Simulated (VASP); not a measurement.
OSZICAR of a VASP run on Al:

**OSZICAR**
```
...
DAV:   1     0.589475452938E+02    0.58948E+02   -0.70847E+03   722   0.848E+02
DAV:   2    -0.260018791253E+02   -0.84949E+02   -0.82080E+02   971   0.142E+02
DAV:   3    -0.297160883623E+02   -0.37142E+01   -0.35755E+01  1061   0.301E+01
DAV:   4    -0.298376099277E+02   -0.12152E+00   -0.12043E+00  1201   0.603E+00
DAV:   5    -0.298409281332E+02   -0.33182E-02   -0.32131E-02  1159   0.783E-01    0.395E+00
DAV:   6    -0.306879765072E+02   -0.84705E+00   -0.26220E+01   928   0.163E+01    0.357E+00
DAV:   7    -0.290719020771E+02    0.16161E+01   -0.14803E+01   942   0.146E+01    0.192E+00
DAV:   8    -0.290091771937E+02    0.62725E-01   -0.10108E+00   832   0.400E+00    0.559E-01
DAV:   9    -0.289932373296E+02    0.15940E-01   -0.85349E-02   930   0.155E+00    0.317E-01
DAV:  10    -0.289914234793E+02    0.18139E-02   -0.92605E-03   953   0.522E-01    0.218E-01
DAV:  11    -0.289896578275E+02    0.17657E-02   -0.16548E-03   942   0.222E-01    0.972E-02
DAV:  12    -0.289888967348E+02    0.76109E-03   -0.70071E-04   845   0.110E-01    0.511E-02
DAV:  13    -0.289889248255E+02   -0.28091E-04   -0.58260E-04   777   0.922E-02    0.268E-02
DAV:  14    -0.289893007175E+02   -0.37589E-03   -0.44007E-04   805   0.766E-02    0.199E-02
DAV:  15    -0.289895473432E+02   -0.24663E-03   -0.47327E-05   723   0.373E-02    0.969E-03
DAV:  16    -0.289896190071E+02   -0.71664E-04   -0.63954E-06   554   0.158E-02    0.661E-03
DAV:  17    -0.289897173704E+02   -0.98363E-04   -0.11569E-05   593   0.136E-02    0.451E-03
DAV:  18    -0.289897135130E+02    0.38574E-05   -0.34712E-06   514   0.716E-03
   1 F= -.28989714E+02 E0= -.28989281E+02  d E =-.289897E+02
       N       E                     dE             d eps       ncg     rms          rms(c)
DAV:   1    -0.289956273005E+02   -0.59099E-02   -0.40011E-02   799   0.123E+00    0.864E-02
DAV:   2    -0.289956874760E+02   -0.60176E-04   -0.25798E-03   821   0.330E-01    0.382E-02
DAV:   3    -0.289957105338E+02   -0.23058E-04   -0.30510E-04   946   0.970E-02    0.297E-02
DAV:   4    -0.289957076828E+02    0.28510E-05   -0.16967E-04   815   0.601E-02    0.304E-02
DAV:   5    -0.289957114056E+02   -0.37228E-05   -0.36954E-05   696   0.319E-02
   2 F= -.28995711E+02 E0= -.28995220E+02  d E =-.599789E-02
       N       E                     dE             d eps       ncg     rms          rms(c)
DAV:   1    -0.290023462863E+02   -0.66386E-02   -0.16501E-01   804   0.250E+00    0.177E-01
DAV:   2    -0.290026200302E+02   -0.27374E-03   -0.10754E-02   819   0.672E-01    0.778E-02
DAV:   3    -0.290027074215E+02   -0.87391E-04   -0.17315E-03   946   0.220E-01    0.596E-02
DAV:   4    -0.290026590829E+02    0.48339E-04   -0.92354E-04   882   0.140E-01    0.622E-02
DAV:   5    -0.290026576610E+02    0.14219E-05   -0.99911E-05   936   0.594E-02
   3 F= -.29002658E+02 E0= -.29001911E+02  d E =-.129441E-01
       N       E                     dE             d eps       ncg     rms          rms(c)
DAV:   1    -0.289954979190E+02    0.71612E-02   -0.65542E-01   804   0.498E+00    0.347E-01
DAV:   2    -0.289972447595E+02   -0.17468E-02   -0.53420E-02   861   0.142E+00    0.184E-01
DAV:   3    -0.289979024780E+02   -0.65772E-03   -0.32242E-02   891   0.779E-01    0.140E-01
DAV:   4    -0.289964041666E+02    0.14983E-02   -0.12443E-02   938   0.482E-01    0.129E-01
DAV:   5    -0.289964471577E+02   -0.42991E-04   -0.70358E-04   942   0.171E-01    0.709E-02
DAV:   6    -0.289964562057E+02   -0.90480E-05   -0.87007E-05  1021   0.500E-02
   4 F= -.28996456E+02 E0= -.28995185E+02  d E =-.674269E-02
       N       E                     dE             d eps       ncg     rms          rms(c)
DAV:   1    -0.290030507000E+02   -0.66035E-02   -0.35314E-01   803   0.363E+00    0.241E-01
DAV:   2    -0.290037147414E+02   -0.66404E-03   -0.25242E-02   837   0.101E+00    0.122E-01
DAV:   3    -0.290040200228E+02   -0.30528E-03   -0.10206E-02   907   0.463E-01    0.935E-02
DAV:   4    -0.290035525962E+02    0.46743E-03   -0.40309E-03   918   0.288E-01    0.925E-02
DAV:   5    -0.290035773560E+02   -0.24760E-04   -0.26421E-04   936   0.107E-01    0.427E-02
DAV:   6    -0.290035832167E+02   -0.58607E-05   -0.56153E-05   762   0.369E-02
   5 F= -.29003583E+02 E0= -.29002716E+02  d E =-.138697E-01
       N       E                     dE             d eps       ncg     rms          rms(c)
DAV:   1    -0.290053308696E+02   -0.17535E-02   -0.24502E-02   724   0.857E-01    0.408E-02
DAV:   2    -0.290053258974E+02    0.49722E-05   -0.89978E-04   928   0.185E-01    0.176E-02
DAV:   3    -0.290053200419E+02    0.58555E-05   -0.91811E-05   897   0.480E-02    0.121E-02
DAV:   4    -0.290053230390E+02   -0.29971E-05   -0.12045E-04   679   0.459E-02    0.111E-02
DAV:   5    -0.290053167592E+02    0.62798E-05   -0.52324E-05   747   0.309E-02
   6 F= -.29005317E+02 E0= -.29004538E+02  d E =-.173354E-02
       N       E                     dE             d eps       ncg     rms          rms(c)
DAV:   1    -0.290075365349E+02   -0.22135E-02   -0.20638E-01   718   0.246E+00    0.114E-01
DAV:   2    -0.290077206450E+02   -0.18411E-03   -0.93396E-03   973   0.554E-01    0.724E-02
DAV:   3    -0.290076745823E+02    0.46063E-04   -0.46272E-03   864   0.280E-01    0.489E-02
DAV:   4    -0.290074991679E+02    0.17541E-03   -0.19360E-03   920   0.189E-01    0.363E-02
DAV:   5    -0.290074895621E+02    0.96058E-05   -0.27398E-04   870   0.833E-02    0.117E-02
DAV:   6    -0.290074919360E+02   -0.23739E-05   -0.25828E-05   713   0.323E-02
   7 F= -.29007492E+02 E0= -.29007289E+02  d E =-.390872E-02
       N       E                     dE             d eps       ncg     rms          rms(c)
DAV:   1    -0.290091443310E+02   -0.16548E-02   -0.28730E-02   745   0.112E+00    0.666E-02
DAV:   2    -0.290094548149E+02   -0.31048E-03   -0.47402E-03   909   0.329E-01    0.466E-02
DAV:   3    -0.290092040594E+02    0.25076E-03   -0.38656E-03   906   0.253E-01    0.224E-02
DAV:   4    -0.290091634581E+02    0.40601E-04   -0.41179E-04  1021   0.106E-01    0.274E-02
DAV:   5    -0.290091667659E+02   -0.33077E-05   -0.29290E-05   690   0.362E-02
   8 F= -.29009167E+02 E0= -.29009042E+02  d E =-.167483E-02
       N       E                     dE             d eps       ncg     rms          rms(c)
DAV:   1    -0.290128026981E+02   -0.36392E-02   -0.25671E-01   745   0.336E+00    0.199E-01
DAV:   2    -0.290149877724E+02   -0.21851E-02   -0.35989E-02   920   0.928E-01    0.127E-01
DAV:   3    -0.290134354562E+02    0.15523E-02   -0.29881E-02   893   0.704E-01    0.697E-02
DAV:   4    -0.290130505740E+02    0.38488E-03   -0.38416E-03  1154   0.312E-01    0.892E-02
DAV:   5    -0.290130756824E+02   -0.25108E-04   -0.23807E-04   926   0.100E-01    0.430E-02
DAV:   6    -0.290130794655E+02   -0.37831E-05   -0.85233E-06   490   0.231E-02
   9 F= -.29013079E+02 E0= -.29012915E+02  d E =-.558753E-02
       N       E                     dE             d eps       ncg     rms          rms(c)
DAV:   1    -0.290153072656E+02   -0.22316E-02   -0.10217E+00   753   0.670E+00    0.411E-01
DAV:   2    -0.290219421487E+02   -0.66349E-02   -0.11374E-01   883   0.172E+00    0.213E-01
DAV:   3    -0.290186549527E+02    0.32872E-02   -0.10090E-01   893   0.130E+00    0.137E-01
DAV:   4    -0.290168199174E+02    0.18350E-02   -0.17990E-02  1177   0.644E-01    0.164E-01
DAV:   5    -0.290169204085E+02   -0.10049E-03   -0.10116E-03   807   0.208E-01    0.757E-02
DAV:   6    -0.290169396882E+02   -0.19280E-04   -0.61614E-05   831   0.533E-02    0.326E-02
DAV:   7    -0.290169466649E+02   -0.69767E-05   -0.30716E-05   621   0.356E-02
  10 F= -.29016947E+02 E0= -.29017458E+02  d E =-.945473E-02
       N       E                     dE             d eps       ncg     rms          rms(c)
DAV:   1    -0.290169589945E+02   -0.19306E-04   -0.47552E-02   752   0.145E+00    0.109E-01
DAV:   2    -0.290172497624E+02   -0.29077E-03   -0.48390E-03   886   0.363E-01    0.393E-02
DAV:   3    -0.290172234682E+02    0.26294E-04   -0.56579E-03   854   0.308E-01    0.365E-02
DAV:   4    -0.290170468707E+02    0.17660E-03   -0.14610E-03  1202   0.172E-01    0.294E-02
DAV:   5    -0.290170538731E+02   -0.70023E-05   -0.59876E-05   765   0.526E-02
  11 F= -.29017054E+02 E0= -.29017690E+02  d E =-.956194E-02
       N       E                     dE             d eps       ncg     rms          rms(c)
DAV:   1    -0.290159179934E+02    0.11289E-02   -0.33610E-01   734   0.345E+00    0.165E-01
DAV:   2    -0.290164419219E+02   -0.52393E-03   -0.13487E-02   878   0.739E-01    0.783E-02
DAV:   3    -0.290165864614E+02   -0.14454E-03   -0.50075E-03   899   0.325E-01    0.657E-02
DAV:   4    -0.290163798447E+02    0.20662E-03   -0.24451E-03   989   0.223E-01    0.520E-02
DAV:   5    -0.290163813535E+02   -0.15088E-05   -0.22484E-04   943   0.885E-02    0.239E-02
DAV:   6    -0.290163890189E+02   -0.76654E-05   -0.39617E-05   829   0.369E-02
  12 F= -.29016389E+02 E0= -.29016292E+02  d E =0.664854E-03
       N       E                     dE             d eps       ncg     rms          rms(c)
DAV:   1    -0.290173656223E+02   -0.98427E-03   -0.12819E-01   732   0.213E+00    0.100E-01
DAV:   2    -0.290175797923E+02   -0.21417E-03   -0.50949E-03   877   0.457E-01    0.473E-02
DAV:   3    -0.290176212424E+02   -0.41450E-04   -0.15097E-03   930   0.183E-01    0.379E-02
DAV:   4    -0.290175693264E+02    0.51916E-04   -0.78329E-04   941   0.127E-01    0.314E-02
DAV:   5    -0.290175691809E+02    0.14542E-06   -0.98686E-05   907   0.552E-02
  13 F= -.29017569E+02 E0= -.29018025E+02  d E =-.515308E-03
```

Task: Which electronic solver shows in the log?

Result: It is blocked Davidson (ALGO = Normal, or the opening steps of other solvers). The INCAR had ALGO = Normal.

Task: Can the final energy be trusted as converged?

Result: Self-consistency was reached. It stopped with EDIFF = 1E-5, NELM = 100, NSW = 50 and EDIFFG = -0.03 after 13 ionic steps (PBE GGA, plane waves, VASP's PBE PAW potentials (set 64)).

The cell is a thin slab with vacuum, built from Al (fcc): (100) face.
